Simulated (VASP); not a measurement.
A convergence study with VASP on Be (hcp): one setting is varied, all else stays as given below, so the limit is that of these other settings. The cell's lengths are 1 % over those of the tabulated start and one atom is moved, so it is off equilibrium.

```yaml
crystal:
  lattice:
    - [1.15645, -2.00303, 0.00000]
    - [1.15645, 2.00303, 0.00000]
    - [0.00000, 0.00000, 3.61580]
  atoms:
    - { symbol: Be, position: [0.33333, 0.66667, 0.25000] }
    - { symbol: Be, position: [0.69287, 0.35953, 0.75000] }
```

Method: PBE GGA, VASP's PBE PAW potentials (set 64) (plane waves; VASP). The tightest run used: 1000 eV cut-off, 20×20×11 Γ-centred mesh, first-order Methfessel-Paxton smearing of 0.10 eV, potentials Be.

The settings run are ENCUT = 150; ENCUT = 200; ENCUT = 250; ENCUT = 300; ENCUT = 350; ENCUT = 400; ENCUT = 450; ENCUT = 500; ENCUT = 550; ENCUT = 600; ENCUT = 650; ENCUT = 700; ENCUT = 750; ENCUT = 800; ENCUT = 850; ENCUT = 1000. From which on does the energy per atom stay within 0.001 eV/atom of the tightest run?

From ENCUT = 450 on: it is off by 0.0005 there and by no more than 0.001 in any finer run, while ENCUT = 400 is off by 0.0010.
```csv
setting,E (eV/atom),pressure (GPa),largest force (eV/Å),plane waves,difference judged (eV/atom)
ENCUT = 150,-3.6809,-10.25,0.208,76,0.0743
ENCUT = 200,-3.7353,-7.82,0.201,116,0.0199
ENCUT = 250,-3.7526,-6.24,0.203,161,0.0026
ENCUT = 300,-3.7534,-6.08,0.203,214,0.0018
ENCUT = 350,-3.7536,-6.12,0.203,263,0.0016
ENCUT = 400,-3.7542,-6.17,0.203,315,0.0010
ENCUT = 450,-3.7546,-6.17,0.203,372,0.0005
ENCUT = 500,-3.7548,-6.15,0.203,439,0.0004
ENCUT = 550,-3.7548,-6.14,0.203,507,0.0004
ENCUT = 600,-3.7548,-6.14,0.203,574,0.0004
ENCUT = 650,-3.7549,-6.15,0.203,648,0.0003
ENCUT = 700,-3.7550,-6.16,0.203,723,0.0002
ENCUT = 750,-3.7550,-6.17,0.203,793,0.0002
ENCUT = 800,-3.7551,-6.17,0.203,881,0.0001
ENCUT = 850,-3.7551,-6.16,0.203,969,0.0000
ENCUT = 1000,-3.7552,-6.16,0.203,1220,0.0000
```

Left out are rungs that failed or repeat a setting and relaxations that didn't move; long series are thinned to 24 rows.

The compound is Be in the hcp structure. The cell was not relaxed at this level, it is distorted from the ideal structure.
